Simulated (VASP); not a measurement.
The input files of a VASP run:

### INCAR
```
SYSTEM = NaNbO3
PREC = Accurate
ENCUT = 520
EDIFF = 1E-6
NELM = 60
ALGO = Normal
LREAL = .FALSE.
LASPH = .TRUE.
ISMEAR = 0
SIGMA = 0.05
GGA = PE
LMAXMIX = 4
LWAVE = .FALSE.
LCHARG = .FALSE.
ISIF = 2
IMIX = 1
AMIX = 1.5
BMIX = 0.0001
```

### POSCAR
```
NaNbO3
1
    4.0093400000     0.0000000000     0.0000000000
    0.0000000000     4.0093400000     0.0000000000
    0.0000000000     0.0000000000     4.0093400000
Na Nb O
1 1 3
Direct
  0.0000000000   0.0000000000   0.0000000000
  0.5000000000   0.5000000000   0.5000000000
  0.5000000000   0.5000000000   0.0000000000
  0.0000000000   0.5000000000   0.5000000000
  0.5000000000   0.0000000000   0.5000000000
```

File KPOINTS:
```
Automatic mesh
0
Gamma
4 4 4
0 0 0
```

POTCAR, in this order: Na_pv Nb_sv O (PBE.64 set). Program: vasp_std.

Output

File standard output:
```
...
DAV:  21    -0.278962093990E+05    0.76781E+03   -0.22717E+05   904   0.312E+03    0.192E+04
DAV:  22    -0.300816893187E+05   -0.21855E+04   -0.26303E+05   920   0.270E+03    0.193E+04
DAV:  23    -0.287782260025E+05    0.13035E+04   -0.23155E+05   912   0.304E+03    0.193E+04
DAV:  24    -0.307666031137E+05   -0.19884E+04   -0.26876E+05   920   0.267E+03    0.192E+04
DAV:  25    -0.289956675792E+05    0.17709E+04   -0.23035E+05   904   0.300E+03    0.192E+04
DAV:  26    -0.307265495701E+05   -0.17309E+04   -0.26782E+05   906   0.267E+03    0.191E+04
DAV:  27    -0.290303735068E+05    0.16962E+04   -0.23239E+05   904   0.300E+03    0.191E+04
DAV:  28    -0.310051143878E+05   -0.19747E+04   -0.27110E+05   920   0.267E+03    0.191E+04
DAV:  29    -0.291468660783E+05    0.18582E+04   -0.23241E+05   920   0.296E+03    0.191E+04
DAV:  30    -0.312253778693E+05   -0.20785E+04   -0.27332E+05   920   0.267E+03    0.192E+04
DAV:  31    -0.292960766150E+05    0.19293E+04   -0.23377E+05   904   0.299E+03    0.192E+04
DAV:  32    -0.310733797515E+05   -0.17773E+04   -0.27103E+05   920   0.267E+03    0.191E+04
DAV:  33    -0.290079032869E+05    0.20655E+04   -0.22790E+05   904   0.295E+03    0.190E+04
DAV:  34    -0.307986645627E+05   -0.17908E+04   -0.26807E+05   920   0.267E+03    0.191E+04
DAV:  35    -0.291115168292E+05    0.16871E+04   -0.23306E+05   920   0.308E+03    0.192E+04
DAV:  36    -0.309624448609E+05   -0.18509E+04   -0.27001E+05   920   0.266E+03    0.190E+04
DAV:  37    -0.290668929118E+05    0.18956E+04   -0.23155E+05   904   0.292E+03    0.190E+04
DAV:  38    -0.309500289379E+05   -0.18831E+04   -0.27023E+05   920   0.268E+03    0.190E+04
DAV:  39    -0.291075180260E+05    0.18425E+04   -0.23197E+05   912   0.302E+03    0.190E+04
DAV:  40    -0.310453959583E+05   -0.19379E+04   -0.27125E+05   920   0.268E+03    0.191E+04
DAV:  41    -0.291731605339E+05    0.18722E+04   -0.23269E+05   904   0.302E+03    0.191E+04
DAV:  42    -0.310080064122E+05   -0.18348E+04   -0.27044E+05   920   0.268E+03    0.190E+04
DAV:  43    -0.291900123178E+05    0.18180E+04   -0.23329E+05   920   0.303E+03    0.190E+04
DAV:  44    -0.311227356256E+05   -0.19327E+04   -0.27223E+05   920   0.267E+03    0.190E+04
DAV:  45    -0.290406511078E+05    0.20821E+04   -0.22929E+05   904   0.294E+03    0.190E+04
DAV:  46    -0.309311130927E+05   -0.18905E+04   -0.26971E+05   920   0.267E+03    0.190E+04
DAV:  47    -0.291133694880E+05    0.18177E+04   -0.23200E+05   896   0.305E+03    0.191E+04
DAV:  48    -0.309034861182E+05   -0.17901E+04   -0.26946E+05   920   0.270E+03    0.190E+04
DAV:  49    -0.290927725266E+05    0.18107E+04   -0.23245E+05   912   0.302E+03    0.190E+04
DAV:  50    -0.310412210226E+05   -0.19484E+04   -0.27124E+05   920   0.268E+03    0.190E+04
DAV:  51    -0.289788926270E+05    0.20623E+04   -0.22867E+05   880   0.299E+03    0.190E+04
DAV:  52    -0.305760740338E+05   -0.15972E+04   -0.26537E+05   920   0.267E+03    0.190E+04
DAV:  53    -0.289855025577E+05    0.15906E+04   -0.23241E+05   904   0.303E+03    0.190E+04
DAV:  54    -0.308802177173E+05   -0.18947E+04   -0.26970E+05   920   0.268E+03    0.190E+04
DAV:  55    -0.291339854727E+05    0.17462E+04   -0.23320E+05   920   0.298E+03    0.190E+04
DAV:  56    -0.310945299391E+05   -0.19605E+04   -0.27205E+05   920   0.268E+03    0.190E+04
DAV:  57    -0.291661349946E+05    0.19284E+04   -0.23242E+05   904   0.299E+03    0.190E+04
DAV:  58    -0.310320448031E+05   -0.18659E+04   -0.27084E+05   906   0.264E+03    0.190E+04
DAV:  59    -0.289965270871E+05    0.20355E+04   -0.22982E+05   888   0.300E+03    0.190E+04
DAV:  60    -0.308894941295E+05   -0.18930E+04   -0.26931E+05   920   0.266E+03

 -----------------------------------------------------------------------------
|                                                                             |
|           W    W    AA    RRRRR   N    N  II  N    N   GGGG   !!!           |
|           W    W   A  A   R    R  NN   N  II  NN   N  G    G  !!!           |
|           W    W  A    A  R    R  N N  N  II  N N  N  G       !!!           |
|           W WW W  AAAAAA  RRRRR   N  N N  II  N  N N  G  GGG   !            |
|           WW  WW  A    A  R   R   N   NN  II  N   NN  G    G                |
|           W    W  A    A  R    R  N    N  II  N    N   GGGG   !!!           |
|                                                                             |
|     The electronic self-consistency was not achieved in the given           |
|     number of steps (NELM). The forces and other quantities evaluated       |
|     might not be reliable so examine the results carefully. If you find     |
|     spurious results, we suggest increasing NELM, if you were close to      |
|     convergence or switching to a different ALGO or adjusting the           |
|     density mixing parameters otherwise.                                    |
|                                                                             |
 -----------------------------------------------------------------------------

   1 F= -.30889494E+05 E0= -.30889492E+05  d E =-.402983E-02
```

File OUTCAR:
```
------------------------ aborting loop EDIFF was not reached (unconverged)  ----------------------------
  FORCE on cell =-STRESS in cart. coord.  units (eV):
  Direction    XX          YY          ZZ          XY          YZ          ZX
  --------------------------------------------------------------------------------------
  Total     2997.7874043   2997.7874043   2997.7874043      0.0000000      0.0000000      0.0000000
  in kB    74523.4157463  74523.4157463  74523.4157463      0.0000000      0.0000000      0.0000000
  external PRESSURE =   74523.4157463 kB  Pullay stress =       0.0000000 kB
  volume of cell :       64.45
      direct lattice vectors                 reciprocal lattice vectors
     4.009340000  0.000000000  0.000000000     0.249417610  0.000000000  0.000000000
     0.000000000  4.009340000  0.000000000     0.000000000  0.249417610  0.000000000
     0.000000000  0.000000000  4.009340000     0.000000000  0.000000000  0.249417610
 POSITION                                       TOTAL-FORCE (eV/Angst)
 -----------------------------------------------------------------------------------
      0.00000      0.00000      0.00000         0.000000      0.000000      0.000000
      2.00467      2.00467      2.00467         0.000000      0.000000      0.000000
      2.00467      2.00467      0.00000         0.000000      0.000000      0.000000
      0.00000      2.00467      2.00467         0.000000      0.000000      0.000000
      2.00467      0.00000      2.00467         0.000000      0.000000      0.000000
 -----------------------------------------------------------------------------------
    total drift:                               -0.000000     -0.000000      0.000000
  FREE ENERGIE OF THE ION-ELECTRON SYSTEM (eV)
  ---------------------------------------------------
  free  energy   TOTEN  =    -30889.4941294706 eV

  energy  without entropy=   -30889.4900996365  energy(sigma->0) =   -30889.49211455
```
(Selected blocks of OUTCAR.)

Q: Read input and log: which fault does this run have?
A. simple mixing (IMIX = 1) with AMIX above 1 overshoots
B. selective dynamics freezes every atom
C. NSW is too small for the relaxation to finish
D. the tetrahedron method needs a mesh, and KPOINTS holds a single point

A: A, simple mixing (IMIX = 1) with AMIX above 1 overshoots. The run did not converge; its last values are not results. Against the sound run, the energy per atom (σ→0) decreases by 6170.115 eV/atom; the pressure rises by 7456.88 GPa; the band gap falls by 1.56 eV.

To mend it, remove IMIX, remove AMIX, remove BMIX.

The mended run (PBE GGA, plane waves, VASP's PBE PAW potentials (set 64)) converges, and its OSZICAR ends with
```
   1 F= -.38916560E+02 E0= -.38916560E+02  d E =-.224461E-29
```

The structure comes from a computed database's NaNbO3 entry (Pm-3m); how it stands against other phases isn't given here. The cell was not relaxed at this level.
